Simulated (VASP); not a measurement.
PbS (rock salt): the mBJ gap over mesh and path against the volume, with the cell scaled uniformly; LDA's own equilibrium is at 24.968 Å³/atom. VASP (PAW), 400 eV cut-off, 9×9×9 Γ-centred mesh, Gaussian smearing of 0.050 eV, potentials Pb_d S. mBJ is a potential without an energy functional, so only the levels count. The runs leave out spin-orbit coupling, which lowers the gap of PbS markedly.  Fit the value as a straight line in ln V.

```tsv
V (Å³/atom)	mBJ gap over mesh and path (eV)
21.972	0.195
22.721	0.397
23.47	0.577
24.219	0.737
24.968	0.880
25.717	1.007
```

### Question
Fit the rows as the text says and predict the value at 26.466.

### Answer
The slope against ln V is 5.16 eV, the volume deformation potential of this gap. The line misses the rows by up to 0.023 and gives 1.177 at 26.466. The run gave 1.119, -0.058 from the line, so the form doesn't hold that far.

Left out are failed runs and those whose mesh is unfit for this quantity.

The compound is PbS in the rock salt structure.
